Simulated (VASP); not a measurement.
Method: LDA (Ceperley-Alder, Perdew-Zunger), VASP's LDA PAW potentials (set 64) (plane waves; VASP 6.6.1).

Input for VASP

**POSCAR**
```
AuI
1
    4.4094000000     0.0000000000     0.0000000000
    0.0000000000     4.4094000000     0.0000000000
    0.0000000000     0.0000000000    14.2006200000
Au I
4 4
Direct
  0.7546080000   0.2489650000   0.7484490000
  0.2438970000   0.2609300000   0.2498620000
  0.2488060000   0.7600270000   0.7521100000
  0.7613190000   0.7300240000   0.2537670000
  0.0019720000   0.4993630000   0.6015510000
  0.0053040000   0.5037510000   0.0997380000
  0.4994130000   0.0059030000   0.3975800000
  0.4846810000  -0.0089630000   0.8969420000
```

### INCAR
```
SYSTEM=AuI
PREC=Accurate; ENCUT=300; LREAL=F
LASPH=T
EDIFF=1E-6; NELM=100; ALGO=Normal
LMAXMIX=6
ISMEAR=-1; SIGMA=0.05
ISIF=2
LWAVE=F; LCHARG=F
```

KPOINTS:
```
Automatic mesh
0
Gamma
4 4 1
0 0 0
```

POTCAR, in this order: Au I (LDA.64 set). Program: vasp_std.

What VASP printed:

OSZICAR:
```
       N       E                     dE             d eps       ncg     rms          rms(c)
DAV:   1     0.341877744679E+03    0.34188E+03   -0.22917E+04   860   0.924E+02
DAV:   2    -0.533943152492E+01   -0.34722E+03   -0.33605E+03  1082   0.211E+02
DAV:   3    -0.257949187840E+02   -0.20455E+02   -0.20224E+02   994   0.529E+01
DAV:   4    -0.262552896092E+02   -0.46037E+00   -0.45950E+00  1045   0.854E+00
DAV:   5    -0.262611548223E+02   -0.58652E-02   -0.58642E-02   975   0.104E+00    0.160E+01
DAV:   6    -0.251968289829E+02    0.10643E+01   -0.41557E+00   907   0.137E+01    0.114E+01
DAV:   7    -0.251428234429E+02    0.54006E-01   -0.52337E-01   912   0.278E+00    0.452E+00
DAV:   8    -0.251309069720E+02    0.11916E-01   -0.50761E-02   946   0.110E+00    0.853E-01
DAV:   9    -0.251300008764E+02    0.90610E-03   -0.10640E-02   919   0.613E-01    0.165E-01
DAV:  10    -0.251299194841E+02    0.81392E-04   -0.10870E-03   970   0.147E-01    0.813E-02
DAV:  11    -0.251299176890E+02    0.17951E-05   -0.74225E-05   954   0.479E-02    0.232E-02
DAV:  12    -0.251299183008E+02   -0.61172E-06   -0.15694E-05   938   0.253E-02    0.824E-03
DAV:  13    -0.251299184054E+02   -0.10462E-06   -0.92344E-07   514   0.542E-03
   1 F= -.25129918E+02 E0= -.25129918E+02  d E =-.770447E-07
```

### OUTCAR
```
------------------------ aborting loop because EDIFF is reached ----------------------------------------
  FORCE on cell =-STRESS in cart. coord.  units (eV):
  Direction    XX          YY          ZZ          XY          YZ          ZX
  --------------------------------------------------------------------------------------
  Total       -5.2663600     -5.2874641     -5.9208809      0.1939207      0.4551472      0.8729240
  in kB      -30.5601038    -30.6825686    -34.3582161      1.1253004      2.6411688      5.0654812
  external PRESSURE =     -31.8669628 kB  Pullay stress =       0.0000000 kB
  volume of cell :      276.10
      direct lattice vectors                 reciprocal lattice vectors
     4.409400000  0.000000000  0.000000000     0.226788225  0.000000000  0.000000000
     0.000000000  4.409400000  0.000000000     0.000000000  0.226788225  0.000000000
     0.000000000  0.000000000 14.200620000     0.000000000  0.000000000  0.070419461
 POSITION                                       TOTAL-FORCE (eV/Angst)
 -----------------------------------------------------------------------------------
      3.32737      1.09779     10.62844        -0.160094     -0.135075      0.252830
      1.07544      1.15054      3.54820         0.107318     -0.098081      0.193185
      1.09709      3.35126     10.68043        -0.385010     -0.413255     -0.746361
      3.35696      3.21897      3.60365        -0.091862      0.136313      0.036537
      0.00870      2.20189      8.54240         0.105948      0.124717      0.537064
      0.02339      2.22124      1.41634        -0.055404      0.021528      0.442512
      2.20211      0.02603      5.64588         0.034346     -0.065698     -0.669098
      2.13715      4.36988     12.73713         0.444759      0.429552     -0.046669
 -----------------------------------------------------------------------------------
    total drift:                                0.000586      0.000637     -0.000098
  FREE ENERGIE OF THE ION-ELECTRON SYSTEM (eV)
  ---------------------------------------------------
  free  energy   TOTEN  =       -25.1299184054 eV

  energy  without entropy=      -25.1299183283  energy(sigma->0) =      -25.12991837
```
(Selected blocks of OUTCAR.)

At this cut-off the stress carries a Pulay error, which pulls relaxed volumes low.

The structure comes from a computed database's AuI entry (P4_2/ncm); how it stands against other phases isn't given here. The cell was not relaxed at this level, atoms are displaced from their ideal sites. The k-mesh is coarse (spacing up to 0.44 per Å, 2π included), so the numbers may not be converged in it.
